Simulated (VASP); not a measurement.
OSZICAR of a VASP run on BaTiO$_{3}$ (tetragonal perovskite):

OSZICAR:
```
...
RMM:  29    -0.119779104841E+01    0.82382E-09    0.90321E-08   896   0.107E-04
 Linear response to external field (no local field effect), progress :
  Direction:   3
       N       E                     dE             d eps       ncg     rms          rms(c)
RMM:   1    -0.828752167796E+00   -0.82875E+00   -0.28313E+00  2482   0.968E+00
RMM:   2    -0.884445412701E+00   -0.55693E-01   -0.17039E-01  2804   0.200E+00
RMM:   3    -0.893491013410E+00   -0.90456E-02   -0.65029E-02  3290   0.749E-01
RMM:   4    -0.894760949439E+00   -0.12699E-02   -0.15688E-02  3354   0.342E-01
RMM:   5    -0.895556620612E+00   -0.79567E-03   -0.80094E-03  3462   0.183E-01
RMM:   6    -0.895858333738E+00   -0.30171E-03   -0.33180E-03  3354   0.987E-02
RMM:   7    -0.895979774937E+00   -0.12144E-03   -0.16048E-03  3222   0.587E-02
RMM:   8    -0.896060843136E+00   -0.81068E-04   -0.11708E-03  3073   0.358E-02
RMM:   9    -0.896146856281E+00   -0.86013E-04   -0.87017E-04  2948   0.231E-02
RMM:  10    -0.896185190498E+00   -0.38334E-04   -0.55368E-04  2817   0.152E-02
RMM:  11    -0.896253257721E+00   -0.68067E-04   -0.19751E-04  2687   0.101E-02
RMM:  12    -0.896269865030E+00   -0.16607E-04   -0.15155E-04  2573   0.682E-03
RMM:  13    -0.896279760426E+00   -0.98954E-05   -0.95500E-05  2450   0.456E-03
RMM:  14    -0.896287258425E+00   -0.74980E-05   -0.71803E-05  2299   0.302E-03
RMM:  15    -0.896290742159E+00   -0.34837E-05   -0.39247E-05  2104   0.195E-03
RMM:  16    -0.896291772279E+00   -0.10301E-05   -0.32425E-05  1865   0.122E-03
RMM:  17    -0.896292308908E+00   -0.53663E-06   -0.20592E-05  1618   0.785E-04
RMM:  18    -0.896292481760E+00   -0.17285E-06   -0.13140E-05  1425   0.507E-04
RMM:  19    -0.896292563430E+00   -0.81670E-07   -0.76075E-06  1292   0.345E-04
RMM:  20    -0.896292580464E+00   -0.17034E-07   -0.46813E-06  1254   0.241E-04
RMM:  21    -0.896292596837E+00   -0.16373E-07   -0.29387E-06  1169   0.176E-04
RMM:  22    -0.896292598973E+00   -0.21360E-08   -0.16592E-06  1133   0.133E-04
RMM:  23    -0.896292602756E+00   -0.37826E-08   -0.11451E-06  1089   0.107E-04
RMM:  24    -0.896292602615E+00    0.14117E-09   -0.56456E-07   995   0.874E-05
RMM:  25    -0.896292603471E+00   -0.85634E-09   -0.46167E-07   928   0.764E-05
RMM:  26    -0.896292603341E+00    0.12973E-09   -0.17535E-07   872   0.690E-05
RMM:  27    -0.896292603665E+00   -0.32398E-09   -0.39578E-07   880   0.650E-05
RMM:  28    -0.896292603539E+00    0.12608E-09   -0.79759E-08   857   0.613E-05
 Linear response to external field, progress :
  Direction:   1
       N       E                     dE             d eps       ncg     rms          rms(c)
RMM:   1    -0.898323588473E+00   -0.89832E+00   -0.32945E+00  5463   0.101E+01
RMM:   2    -0.983502914903E+00   -0.85179E-01   -0.20216E-01  6020   0.211E+00    0.132E+00
RMM:   3    -0.976180496729E+00    0.73224E-02   -0.91183E-02  5957   0.152E+00    0.754E-01
RMM:   4    -0.100843988726E+01   -0.32259E-01   -0.60306E-02  6033   0.132E+00    0.205E-01
RMM:   5    -0.102346676789E+01   -0.15027E-01   -0.22253E-02  6932   0.583E-01    0.529E-02
RMM:   6    -0.102597754018E+01   -0.25108E-02   -0.55924E-03  7256   0.264E-01    0.345E-02
RMM:   7    -0.102721517493E+01   -0.12376E-02   -0.25306E-03  7155   0.128E-01    0.237E-02
RMM:   8    -0.102811274861E+01   -0.89757E-03   -0.88814E-04  6783   0.799E-02    0.729E-03
RMM:   9    -0.102844684168E+01   -0.33409E-03   -0.90873E-04  7085   0.474E-02    0.323E-03
RMM:  10    -0.102831700691E+01    0.12983E-03   -0.60561E-04  7009   0.293E-02    0.329E-03
RMM:  11    -0.102843991690E+01   -0.12291E-03   -0.52431E-04  7134   0.190E-02    0.174E-03
RMM:  12    -0.102851934677E+01   -0.79430E-04   -0.35299E-04  7110   0.123E-02    0.840E-04
RMM:  13    -0.102854153217E+01   -0.22185E-04   -0.30397E-04  7135   0.794E-03    0.674E-04
RMM:  14    -0.102859843192E+01   -0.56900E-04   -0.20045E-04  6393   0.604E-03    0.537E-04
RMM:  15    -0.102857678922E+01    0.21643E-04   -0.16610E-04  6728   0.399E-03    0.317E-04
RMM:  16    -0.102858121357E+01   -0.44244E-05   -0.11439E-04  7229   0.258E-03    0.443E-04
RMM:  17    -0.102857704707E+01    0.41665E-05   -0.86512E-05  6271   0.174E-03    0.736E-04
RMM:  18    -0.102858887757E+01   -0.11830E-04   -0.51428E-05  6142   0.130E-03    0.545E-04
RMM:  19    -0.102859798913E+01   -0.91116E-05   -0.31368E-05  6188   0.923E-04    0.362E-04
RMM:  20    -0.102861274360E+01   -0.14754E-04   -0.16890E-05  6523   0.800E-04    0.931E-05
RMM:  21    -0.102861574520E+01   -0.30016E-05   -0.91663E-06  6186   0.398E-04    0.918E-05
RMM:  22    -0.102862058199E+01   -0.48368E-05   -0.49224E-06  5668   0.313E-04    0.167E-04
RMM:  23    -0.102862278950E+01   -0.22075E-05   -0.34103E-06  5090   0.208E-04    0.201E-04
RMM:  24    -0.102861786215E+01    0.49273E-05   -0.18966E-06  5225   0.215E-04    0.762E-05
RMM:  25    -0.102861599065E+01    0.18715E-05   -0.13669E-06  4406   0.136E-04    0.224E-05
RMM:  26    -0.102861421607E+01    0.17746E-05   -0.73299E-07  3654   0.108E-04    0.264E-05
RMM:  27    -0.102861441939E+01   -0.20331E-06   -0.60611E-07  1589   0.649E-05    0.231E-05
RMM:  28    -0.102861453223E+01   -0.11284E-06   -0.31722E-07  1438   0.558E-05    0.218E-05
RMM:  29    -0.102861488039E+01   -0.34816E-06   -0.24306E-07  1419   0.485E-05    0.143E-05
RMM:  30    -0.102861509152E+01   -0.21113E-06   -0.13320E-07  1402   0.448E-05    0.908E-06
 Linear response to external field, progress :
  Direction:   2
       N       E                     dE             d eps       ncg     rms          rms(c)
RMM:   1    -0.898323658233E+00   -0.89832E+00   -0.32945E+00  5464   0.101E+01
RMM:   2    -0.983502862956E+00   -0.85179E-01   -0.20215E-01  6020   0.211E+00    0.132E+00
RMM:   3    -0.976180605382E+00    0.73223E-02   -0.91184E-02  5957   0.152E+00    0.754E-01
RMM:   4    -0.100843981134E+01   -0.32259E-01   -0.60307E-02  6033   0.132E+00    0.205E-01
RMM:   5    -0.102346679626E+01   -0.15027E-01   -0.22255E-02  6933   0.583E-01    0.529E-02
RMM:   6    -0.102599089921E+01   -0.25241E-02   -0.55907E-03  7233   0.264E-01    0.343E-02
RMM:   7    -0.102727895588E+01   -0.12881E-02   -0.24768E-03  7159   0.128E-01    0.219E-02
RMM:   8    -0.102824704360E+01   -0.96809E-03   -0.77658E-04  6780   0.793E-02    0.544E-03
RMM:   9    -0.102840013664E+01   -0.15309E-03   -0.61159E-04  7182   0.452E-02    0.277E-03
RMM:  10    -0.102836220877E+01    0.37928E-04   -0.18206E-04  7147   0.274E-02    0.257E-03
RMM:  11    -0.102847535627E+01   -0.11315E-03   -0.12825E-04  7137   0.178E-02    0.116E-03
RMM:  12    -0.102851514273E+01   -0.39786E-04   -0.92527E-07  7161   0.116E-02    0.771E-04
RMM:  13    -0.102856140904E+01   -0.46266E-04   -0.14155E-06  6763   0.815E-03    0.352E-04
RMM:  14    -0.102858282935E+01   -0.21420E-04    0.23452E-05  7182   0.557E-03    0.236E-04
RMM:  15    -0.102857573087E+01    0.70985E-05    0.26052E-05  7140   0.378E-03    0.298E-04
RMM:  16    -0.102857417668E+01    0.15542E-05    0.24243E-05  7160   0.253E-03    0.606E-04
RMM:  17    -0.102858260411E+01   -0.84274E-05    0.18891E-05  6315   0.176E-03    0.592E-04
RMM:  18    -0.102858538771E+01   -0.27836E-05    0.73630E-06  6273   0.112E-03    0.643E-04
RMM:  19    -0.102858659099E+01   -0.12033E-05    0.35424E-06  5238   0.723E-04    0.671E-04
 Linear response to external field, progress :
  Direction:   3
       N       E                     dE             d eps       ncg     rms          rms(c)
RMM:   1    -0.828752167796E+00   -0.82875E+00   -0.28313E+00  2482   0.968E+00
RMM:   2    -0.884445413061E+00   -0.55693E-01   -0.17039E-01  2804   0.200E+00    0.230E+00
RMM:   3    -0.816225227234E+00    0.68220E-01   -0.83595E-01  2633   0.501E+00    0.177E+00
RMM:   4    -0.791765890911E+00    0.24459E-01   -0.14810E-01  2446   0.242E+00    0.626E-01
RMM:   5    -0.804412331414E+00   -0.12646E-01   -0.29666E-02  2717   0.111E+00    0.329E-01
RMM:   6    -0.823015645945E+00   -0.18603E-01   -0.13399E-02  2904   0.619E-01    0.137E-01
RMM:   7    -0.829612243925E+00   -0.65966E-02   -0.69705E-03  2982   0.374E-01    0.750E-02
RMM:   8    -0.831322425328E+00   -0.17102E-02   -0.21938E-03  3074   0.204E-01    0.202E-02
RMM:   9    -0.832423557311E+00   -0.11011E-02   -0.15595E-03  3177   0.104E-01    0.644E-03
RMM:  10    -0.832676272055E+00   -0.25271E-03   -0.13179E-04  3316   0.537E-02    0.639E-03
RMM:  11    -0.833132217607E+00   -0.45595E-03   -0.40352E-04  3127   0.335E-02    0.253E-03
RMM:  12    -0.833098454457E+00    0.33763E-04   -0.11576E-04  3255   0.204E-02    0.181E-03
RMM:  13    -0.833189803082E+00   -0.91349E-04   -0.13541E-04  3304   0.131E-02    0.721E-04
RMM:  14    -0.833222431059E+00   -0.32628E-04   -0.10059E-04  3446   0.840E-03    0.818E-04
RMM:  15    -0.833245472700E+00   -0.23042E-04   -0.88274E-05  3334   0.536E-03    0.629E-04
RMM:  16    -0.833210031772E+00    0.35441E-04   -0.81801E-05  2978   0.428E-03    0.220E-03
RMM:  17    -0.833257137377E+00   -0.47106E-04   -0.64275E-05  2961   0.332E-03    0.106E-03
RMM:  18    -0.833266060603E+00   -0.89232E-05   -0.57798E-05  3292   0.174E-03    0.101E-03
RMM:  19    -0.833272148971E+00   -0.60884E-05   -0.42608E-05  3249   0.102E-03    0.966E-04
RMM:  20    -0.833270916043E+00    0.12329E-05   -0.31584E-05  2801   0.632E-04    0.111E-03
```

Task: Which electronic solver shows in the log?

Result: The lines are labelled RMM, but they are steps of the linear response to a field, so they don't tell the ALGO of the ground state. The INCAR had ALGO = Normal, which uses blocked Davidson there.

Task: The run had EDIFF = 1E-8. Did the last energy change in each of the final three blocks fall below it?

Result: No. The last dE is -0.21113E-06 for direction 1, -0.12033E-05 for direction 2 and 0.12329E-05 for direction 3, all larger in size than EDIFF. These energies belong to the response to a field and aren't the crystal's total energy (PBE GGA, plane waves, VASP's PBE PAW potentials (set 64)).

The compound is BaTiO3 in the tetragonal perovskite structure. It was relaxed first.
